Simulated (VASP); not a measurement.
Output of a VASP run:

OSZICAR:
```
       N       E                     dE             d eps       ncg     rms          rms(c)
DAV:   1     0.385529465160E+03    0.38553E+03   -0.15913E+04   920   0.140E+03
DAV:   2    -0.143294609606E+02   -0.39986E+03   -0.39301E+03   927   0.488E+02
DAV:   3    -0.442124508586E+02   -0.29883E+02   -0.28824E+02  1357   0.118E+02
DAV:   4    -0.456505993417E+02   -0.14381E+01   -0.14289E+01  1468   0.269E+01
DAV:   5    -0.456840949623E+02   -0.33496E-01   -0.33482E-01  1301   0.340E+00    0.304E+01
DAV:   6    -0.437652568203E+02    0.19188E+01   -0.67514E+00  1460   0.228E+01    0.117E+01
DAV:   7    -0.433876041598E+02    0.37765E+00   -0.15045E+00  1164   0.748E+00    0.370E+00
DAV:   8    -0.433232677227E+02    0.64336E-01   -0.28377E-01  1290   0.498E+00    0.102E+00
DAV:   9    -0.433164330637E+02    0.68347E-02   -0.15780E-02  1359   0.977E-01    0.152E-01
DAV:  10    -0.433163544397E+02    0.78624E-04   -0.13674E-03  1376   0.373E-01    0.478E-02
DAV:  11    -0.433163609731E+02   -0.65334E-05   -0.11163E-04  1454   0.815E-02    0.142E-02
DAV:  12    -0.433163585177E+02    0.24554E-05   -0.10668E-05  1372   0.262E-02    0.366E-03
DAV:  13    -0.433163585868E+02   -0.69127E-07   -0.82259E-07  1326   0.745E-03    0.145E-03
DAV:  14    -0.433163585654E+02    0.21394E-07   -0.19353E-07  1312   0.317E-03    0.487E-04
DAV:  15    -0.433163585644E+02    0.10396E-08   -0.11632E-08   726   0.899E-04
   1 F= -.43316359E+02 E0= -.43316118E+02  d E =-.433164E+02
```

OUTCAR:
```
------------------------ aborting loop because EDIFF is reached ----------------------------------------
  FORCE on cell =-STRESS in cart. coord.  units (eV):
  Direction    XX          YY          ZZ          XY          YZ          ZX
  --------------------------------------------------------------------------------------
  Total       -0.0007348     -0.0007348     -0.0007348      0.0000000     -0.0000000      0.0000000
  in kB       -0.0195823     -0.0195823     -0.0195823      0.0000000     -0.0000000      0.0000000
  external PRESSURE =      -0.0195823 kB  Pullay stress =       0.0000000 kB
  volume of cell :       60.12
      direct lattice vectors                 reciprocal lattice vectors
     3.917516827  0.000000000  0.000000000     0.255263741  0.000000000  0.000000000
     0.000000000  3.917516827  0.000000000     0.000000000  0.255263741  0.000000000
     0.000000000  0.000000000  3.917516827     0.000000000  0.000000000  0.255263741
  FREE ENERGIE OF THE ION-ELECTRON SYSTEM (eV)
  ---------------------------------------------------
  free  energy   TOTEN  =       -43.3163585644 eV

  energy  without entropy=      -43.3156383438  energy(sigma->0) =      -43.31611849

 reached required accuracy - stopping structural energy minimisation
```
(Selected blocks of OUTCAR.)

**POSCAR**
```
ZrIr3
1
    3.9175168273    -0.0000000000    -0.0000000000
   -0.0000000000     3.9175168273    -0.0000000000
   -0.0000000000    -0.0000000000     3.9175168273
Zr Ir
1 3
Direct
  0.0000000000   0.0000000000   0.0000000000
  0.5000000000   0.5000000000   0.0000000000
  0.0000000000   0.5000000000   0.5000000000
  0.5000000000   0.0000000000   0.5000000000
```

Problem. Write an INCAR and KPOINTS that could have produced this output.

Solution. One answer among several that fit: the input of the run itself, LDA (Ceperley-Alder, Perdew-Zunger), plane waves, VASP's LDA PAW potentials (set 64).

### INCAR
```
# general
SYSTEM =ZrIr3
PREC   =Accurate
ENCUT  =400
LREAL  =.FALSE.
LASPH  =.TRUE.

# electronic loop
EDIFF  =1E-8
NELM   =100
ALGO   =Normal
LMAXMIX=6

# smearing
ISMEAR =1
SIGMA  =0.1

# ions
IBRION =1
NSW    =30
ISIF   =2
EDIFFG =-0.001

# output
LWAVE  =.FALSE.
LCHARG =.FALSE.
```

File KPOINTS:
```
Automatic
0
G
 7 7 7
```

POTCAR, in this order: Zr_sv Ir (LDA.64 set). Program: vasp_std.

The structure comes from a computed database's ZrIr3 entry (Pm-3m); how it stands against other phases isn't given here. It was relaxed first. The start is the result of an earlier pass. The electron count is odd and the run is not spin-polarised, which forces a metal.
